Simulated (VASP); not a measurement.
# GeF₂: training a force field on the fly

GeF₂, molecule in box, 3 atoms in the cell. PBE, machine-learned force field trained on the fly; PAW potentials F, Ge (PBE set).

## Input

INCAR.step1:
```
SYSTEM = GeF2
  PREC = Normal
  ENCUT = 400
  EDIFF = 1E-5
  LREAL = .False.
  ALGO = Fast
  NELMIN = 4
  NELM = 100
  ISYM = 0
  ISMEAR = 0
  SIGMA = 0.05
  LWAVE = .False.
  LCHARG = .False.
  IBRION = 0
  ISIF = 2
  TEBEG = 300
  POTIM = 0.7
  RANDOM_SEED = 805419 0 0
  MDALGO = 1
  ANDERSEN_PROB = 0.1
  NSW = 160
  ML_LMLFF = .True.
  ML_MODE = train
  ML_CTIFOR = 1E-6
  ML_WTSIF = 1E-10
  ML_NMDINT = 1
  ML_ICRITERIA = 0
```

INCAR.step2:
```
SYSTEM = GeF2
  PREC = Normal
  ENCUT = 400
  EDIFF = 1E-5
  LREAL = .False.
  ALGO = Fast
  NELMIN = 4
  NELM = 100
  ISYM = 0
  ISMEAR = 0
  SIGMA = 0.05
  LWAVE = .False.
  LCHARG = .False.
  IBRION = 0
  ISIF = 2
  TEBEG = 180
  POTIM = 0.7
  RANDOM_SEED = 863723 0 0
  MDALGO = 3
  LANGEVIN_GAMMA = 10 10
  NSW = 2500
  TEEND = 375
  ML_LMLFF = .True.
  ML_MODE = train
  ML_CTIFOR = 0.02
  ML_WTSIF = 1E-10
  ML_NMDINT = 2
```

INCAR.step3:
```
SYSTEM = GeF2
  PREC = Normal
  ENCUT = 400
  EDIFF = 1E-5
  LREAL = .False.
  ALGO = Fast
  NELMIN = 4
  NELM = 100
  ISYM = 0
  ISMEAR = 0
  SIGMA = 0.05
  LWAVE = .False.
  LCHARG = .False.
  ML_LMLFF = .True.
  ML_MODE = refit
  ML_WTSIF = 1E-10
```

INCAR.step4:
```
SYSTEM = GeF2
  PREC = Normal
  ENCUT = 400
  ISYM = 0
  ISMEAR = 0
  SIGMA = 0.05
  LWAVE = .False.
  LCHARG = .False.
  ML_LMLFF = .True.
  ML_MODE = run
  NWRITE = 2
  IBRION = -1
  NSW = 0
```

INCAR.step5:
```
SYSTEM = GeF2
  PREC = Normal
  ENCUT = 400
  EDIFF = 1E-5
  LREAL = .False.
  ALGO = Fast
  NELMIN = 4
  NELM = 100
  ISYM = 0
  ISMEAR = 0
  SIGMA = 0.05
  LWAVE = .False.
  LCHARG = .False.
```

INCAR.step6:
```
SYSTEM = GeF2
  PREC = Normal
  ENCUT = 400
  ISYM = 0
  ISMEAR = 0
  SIGMA = 0.05
  LWAVE = .False.
  LCHARG = .False.
  ML_LMLFF = .True.
  ML_MODE = run
  NWRITE = 0
  IBRION = 2
  NSW = 300
  EDIFFG = -2E-4
  ISIF = 2
```

INCAR.step9, as INCAR.step6 but for:
```
- IBRION = 2
- NSW = 300
- EDIFFG = -2E-4
- ISIF = 2
+ IBRION = 5
+ NFREE = 2
+ POTIM = 0.01
+ NSW = 1
```

KPOINTS:
```
k-points
0
Gamma
  1 1 1
```

POSCAR.step1:
```
GeF2
1.0
    7.5000000000      0.0000000000      0.0000000000
    0.0000000000      8.5000000000      0.0000000000
    0.0000000000      0.0000000000      7.5000000000
F Ge
2 1
Direct
    0.4124400000      0.3568294100      0.4454866700
    0.5062399900      0.6431705900      0.5337000000
    0.5875600000      0.4517235300      0.5545133300
```

Commands (each step's output is kept before the next begins):
```
cat potpaw_PBE.64/F/POTCAR potpaw_PBE.64/Ge/POTCAR > POTCAR
cp INCAR.step1 INCAR
cp POSCAR.step1 POSCAR
mpirun -np 4 vasp_gam > vasp.out
cp ML_ABN ../ML_AB
cp CONTCAR POSCAR
cp ../ML_AB ML_AB
cp INCAR.step2 INCAR
mpirun -np 4 vasp_gam > vasp.out
cp ML_ABN ../ML_AB
cp CONTCAR POSCAR
cp ../ML_AB ML_AB
cp INCAR.step3 INCAR
mpirun -np 4 vasp_gam > vasp.out
cp ML_FFN ../ML_FF
cp ../ML_FF ML_FF
rm ML_AB
cp INCAR.step4 INCAR
mpirun -np 4 vasp_gam > vasp.out
cp INCAR.step5 INCAR
mpirun -np 4 vasp_gam > vasp.out
cp INCAR.step6 INCAR
mpirun -np 4 vasp_gam > vasp.out
cp CONTCAR ../POSCAR.min
cp CONTCAR POSCAR
cp INCAR.step5 INCAR
mpirun -np 4 vasp_gam > vasp.out
cp INCAR.step4 INCAR
mpirun -np 4 vasp_gam > vasp.out
cp INCAR.step9 INCAR
mpirun -np 4 vasp_gam > vasp.out
# HESSEMAT: energy, positions and Cartesian Hessian from this step
cp HESSEMAT ../HESSEMAT
```

## Result

- Force error of the fit (eV/Å): 0.003
- Energy error of the fit (eV/atom): 0.0000

The training runs are MD at 180 to 375 K, 1.9 ps in all.

Between the last frame of the training run and the structure relaxed on the force field, the force field gives 0.102 eV and DFT 0.069 eV.

So the force field is off by 0.03 eV there.

ML_LOGFILE.step1:
```
# STATUS This line describes the overall status of each step.
# STATUS
# STATUS nstep ..... MD time step or input structure counter
# STATUS state ..... One-word description of step action
# STATUS             - "accurate"  (1) : Errors are low, force field is used
# STATUS             - "threshold" (2) : Errors exceeded threshold, structure is sampled from ab initio
# STATUS             - "learning"  (3) : Stored configurations are used for training force field
# STATUS             - "critical"  (4) : Errors are high, ab initio sampling and learning is enforced
# STATUS             - "predict"   (5) : Force field is used in prediction mode only, no error checking
# STATUS             - "predfast"  (6) : Prediction mode only, no error checking, no error estimates
# STATUS             - "interval"  (7) : Errors exceeded threshold, but too close to last sampling (ML_NMDINT)
# STATUS is ........ Integer representation of above one-word description (integer in parenthesis)
# STATUS doabin .... Perform ab initio calculation (T/F)
# STATUS iff ....... Force field available (T/F, False after startup hints to possible convergence problems)
[... 34 lines left out ...]
BEEF                  157   5.42953809E-06   1.10483732E-03   6.11048073E-04   1.00000000E-06   8.55887877E-02   5.19232734E-02
BEEF                  158   5.65019889E-06   1.13663033E-03   6.34491400E-04   1.00000000E-06   1.18369867E-01   7.05135448E-02
BEEF                  159   5.76146886E-06   1.16349033E-03   6.53695102E-04   1.00000000E-06   8.45137668E-02   5.11678609E-02
BEEF                  160   5.93667461E-06   1.20623817E-03   6.81190039E-04   1.00000000E-06   1.32566165E-01   7.84742755E-02
ERR                   157   7.06486049E-05   4.71743626E-03   4.81961795E+00
ERR                   158   6.99420149E-05   4.72666475E-03   4.77785695E+00
ERR                   159   7.03137188E-05   4.72981744E-03   4.82229051E+00
ERR                   160   7.03385295E-05   4.75094374E-03   4.79397407E+00
```

ML_LOGFILE.step2:
```
# STATUS This line describes the overall status of each step.
# STATUS
# STATUS nstep ..... MD time step or input structure counter
# STATUS state ..... One-word description of step action
# STATUS             - "accurate"  (1) : Errors are low, force field is used
# STATUS             - "threshold" (2) : Errors exceeded threshold, structure is sampled from ab initio
# STATUS             - "learning"  (3) : Stored configurations are used for training force field
# STATUS             - "critical"  (4) : Errors are high, ab initio sampling and learning is enforced
# STATUS             - "predict"   (5) : Force field is used in prediction mode only, no error checking
# STATUS             - "predfast"  (6) : Prediction mode only, no error checking, no error estimates
# STATUS             - "interval"  (7) : Errors exceeded threshold, but too close to last sampling (ML_NMDINT)
# STATUS is ........ Integer representation of above one-word description (integer in parenthesis)
# STATUS doabin .... Perform ab initio calculation (T/F)
# STATUS iff ....... Force field available (T/F, False after startup hints to possible convergence problems)
[... 30 lines left out ...]
SPRSC                   0       160       160 F         30        30 Ge        15        15
SPRSC                2415       165       165 F         40        35 Ge        20        17
BEEF                 2497   6.69175894E-05   6.12366732E-03   3.13180564E-03   2.00000000E-02   8.80833647E-02   4.07535775E-02
BEEF                 2498   6.78781657E-05   6.12395690E-03   3.13355182E-03   2.00000000E-02   8.76630400E-02   4.06182230E-02
BEEF                 2499   6.86989998E-05   6.11992681E-03   3.13299580E-03   2.00000000E-02   8.73185256E-02   4.05072049E-02
BEEF                 2500   6.94758151E-05   6.10815552E-03   3.12845302E-03   2.00000000E-02   8.70017505E-02   4.04021471E-02
ERR                     0   7.02469262E-05   4.75049802E-03   4.80643584E+00
ERR                  2415   6.13443155E-05   4.74530709E-03   4.63093764E+00
```

ML_LOGFILE.step3:
```
# STATUS This line describes the overall status of each step.
# STATUS
# STATUS nstep ..... MD time step or input structure counter
# STATUS state ..... One-word description of step action
# STATUS             - "accurate"  (1) : Errors are low, force field is used
# STATUS             - "threshold" (2) : Errors exceeded threshold, structure is sampled from ab initio
# STATUS             - "learning"  (3) : Stored configurations are used for training force field
# STATUS             - "critical"  (4) : Errors are high, ab initio sampling and learning is enforced
# STATUS             - "predict"   (5) : Force field is used in prediction mode only, no error checking
# STATUS             - "predfast"  (6) : Prediction mode only, no error checking, no error estimates
# STATUS             - "interval"  (7) : Errors exceeded threshold, but too close to last sampling (ML_NMDINT)
# STATUS is ........ Integer representation of above one-word description (integer in parenthesis)
# STATUS doabin .... Perform ab initio calculation (T/F)
# STATUS iff ....... Force field available (T/F, False after startup hints to possible convergence problems)
[... 19 lines left out ...]
# BEEF bee_max_stress ... Bayesian error estimate of stresses (max) (kB)
# BEEF bee_ave_stress ... Bayesian error estimate of stresses (average) (kB)
# BEEF              nstep       bee_energy    bee_max_force    bee_ave_force        threshold   bee_max_stress   bee_ave_stress
# BEEF                  2                3                4                5                6                7                8
# SPRSC This line shows the results of sparsification regarding the number
# SPRSC of reference structures and local reference configurations.
# SPRSC
STATUS                  0  learning  3      T      F         0         0
STATUS                  1  accurate  1      F      T         1         1
SPRSC                   0       165       165 F         35        35 Ge        17        17
ERR                     0   3.40422039E-05   3.37903353E-03   4.99653458E+00
```

VASP 6.6.1 took 169 s on 4 cores (Intel Xeon Platinum 8488C (Sapphire Rapids)), a shared host.
